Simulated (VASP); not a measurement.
Level of theory: PBE GGA, VASP's PBE PAW potentials (set 64) (plane waves; VASP 6.6.1).

Input for VASP

**POSCAR**
```
Sb in layer 4 of a Ge(100) film
31.3220
  0.2600686418   0.0000000000   0.0000000000
  0.0000000000   0.2600686418   0.0000000000
  0.0000000000   0.0000000000   1.0000000000
Ge Sb H
43 1 16
Cart
  0.2600214432   0.0000349936   0.2705132111
  0.0649552992   0.2599968214   0.3153232815
  0.0650935330   0.0649921402   0.3609874840
  0.2600105317   0.0650109291   0.4068686011
  0.0000341295   0.2600663366   0.4530901832
  0.0652054315   0.2590386165   0.4987262315
  0.0692662639   0.0650357290   0.5427382673
  0.0000312444   0.2560626091   0.6419253579
  0.0660769386   0.2598972029   0.6857947299
  0.0649916302   0.0650587923   0.7301327872
  0.2600220751   0.1299839360   0.2705189875
  0.0649639766   0.1300481839   0.3153181430
  0.0649915105   0.1950261673   0.3608774938
  0.0000531116   0.1950613326   0.4068551134
  0.0000093375   0.1300600928   0.4530780630
  0.0652399526   0.1310726653   0.4987035445
  0.0654208718   0.1950563516   0.5462491675
  0.2600288894   0.1951225294   0.5914965759
  0.0000098896   0.1343176195   0.6420410543
  0.0660828487   0.1302873088   0.6858507778
  0.0658094763   0.1950979978   0.7308911982
  0.1299790200   0.0000281286   0.2705616741
  0.1950068854   0.2599665551   0.3152769160
  0.1948920454   0.0649794555   0.3609647823
  0.1300311169   0.0650117790   0.4069300994
  0.1300400588   0.2597199918   0.4526026244
  0.1949312935   0.2591217001   0.4987517703
  0.1914000176   0.0650403371   0.5429074259
  0.1302727142   0.0650241822   0.5933131182
  0.1300523922   0.2597300891   0.6385431733
  0.1940182497   0.2598855530   0.6857688276
  0.1950638083   0.0650253716   0.7301005105
  0.1299955341   0.1299963446   0.2705479118
  0.1950111693   0.1300197226   0.3153077395
  0.1951062539   0.1950172183   0.3608428384
  0.1300985155   0.1950688143   0.4064894961
  0.1300756449   0.1304014449   0.4525671361
  0.1949434217   0.1309901931   0.4987511006
  0.1946066588   0.1950670989   0.5461494523
  0.1300390478   0.1950442383   0.5924729111
  0.1300371641   0.1303721051   0.6385590278
  0.1939572403   0.1302192464   0.6857877384
  0.1942911292   0.1950432606   0.7308305628
  0.0005333377   0.0652698818   0.5927346506
  0.2600449047   0.0392583838   0.2402605423
  0.2600405707   0.2208205813   0.2402978576
  0.1043486643   0.0650234467   0.7602650184
  0.0257228045   0.0650107272   0.7602488657
  0.2600443813   0.1692646713   0.2403058563
  0.2600462910   0.0907641876   0.2402417744
  0.1047991655   0.1950963250   0.7614889264
  0.0257539095   0.1950641199   0.7601399020
  0.1300097869   0.0392500410   0.2403037531
  0.1300119916   0.2208425152   0.2403326547
  0.2342976750   0.0650145122   0.7602310108
  0.1556822580   0.0650177863   0.7602512309
  0.1300091098   0.1692543405   0.2403343207
  0.1300092915   0.0907762390   0.2402888450
  0.2343060352   0.1950507255   0.7601461368
  0.1552577865   0.1950926214   0.7613985636
```

**INCAR**
```
LMAXMIX  =  4
LASPH  =  .TRUE.   # aspherical one-centre terms
LREAL  =  Auto
ISMEAR  =  0   # Gaussian
NELM  =  100   # most electronic steps
MAGMOM  =  60*0.0167
LORBIT  =  11
LVHAR  =  .TRUE.
GGA  =  PE   # PBE
SYMPREC  =  1E-4
ALGO  =  Normal
LCHARG  =  .FALSE.
LWAVE  =  .FALSE.
SYSTEM  =  Sb in layer 4 of a Ge(100) film
DIPOL  =  0.5 0.5 0.5
IDIPOL  =  3
PREC  =  Normal
ENCUT  =  450   # plane-wave cut-off (eV)
LDIPOL  =  .TRUE.
NELMIN  =  4
NUPDOWN  =  1
SIGMA  =  0.05   # width (eV)
EDIFF  =  1E-6
ISPIN  =  2   # spin-polarised
```

KPOINTS:
```
Automatic mesh
0
Gamma
3 3 1
0 0 0
```

POTCAR, in this order: Ge Sb H (PBE.64 set). Program: vasp_std. Read from the step before: WAVECAR.

What will the output report for the number of irreducible k-points (NKPTS), largest plane-wave count, number of space-group operations, FFT grid (NGX, NGY, NGZ)?

```yaml
number of irreducible k-points (NKPTS): 5
largest_plane_wave_count: 45112
number_of_space_group_operations: 1
FFT grid (NGX, NGY, NGZ): 42 × 42 × 168
```

The cell is a thin slab with vacuum, built from Ge (diamond).
